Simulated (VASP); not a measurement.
A 71-atom supercell of AlN (wurtzite) holds Si on the Al site with a neighbouring N vacancy in charge state +1. It is relaxed twice in PBE, with the total moment held at 1 and at 3 μB, and each geometry then gets a single-point HSE06 energy at the same moment. These are HSE06 screened hybrid, VASP's PBE PAW potentials (set 64) (plane waves; VASP) values and carry that method's errors. Settings: PREC = Normal, LREAL = Auto, ISYM = 0, NELECT = 283.0, EDIFF = 1E-5, 400 eV cut-off, 1×1×1 Γ-centred mesh, Gaussian smearing of 0.050 eV, potentials Al N Si.

The cell is charged, with a uniform compensating background. The supercell is sampled at Γ alone, which is coarse: total energies, pressure and levels can be off, energies of defects by several tenths of an eV.

### Question
Which spin state lies lower, and by how much?

### Answer
The state with 1 μB lies lower, by 3.31 eV.

The cell is a supercell with a defect, built from AlN (wurtzite). The cell's shape and the atoms' positions come from PBE relaxations.
